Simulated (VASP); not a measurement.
Take BaSnO3 (cubic perovskite), without spin-orbit terms, in VASP with PAW potentials, and its band gap.

**Question.** One run gives 1.43 eV. Which level is it?
A. HSE06 (PBE cell)
B. r2SCAN (own cell)
C. LDA (own cell)
D. PBE (own cell)

**Answer.** B, r2SCAN (own cell).  The others give 1.96 (HSE06 (PBE cell)), 0.33 (PBE (own cell)), 1.00 (LDA (own cell)).

Only levels that ran to the end are used. Left out are those held back, those with too coarse a band path, GW runs whose mesh misses a band edge, hybrids' fits of cells that aren't cubic and levels without matching references; a question may draw on a part of the rest.

The compound is BaSnO3 in the cubic perovskite structure.
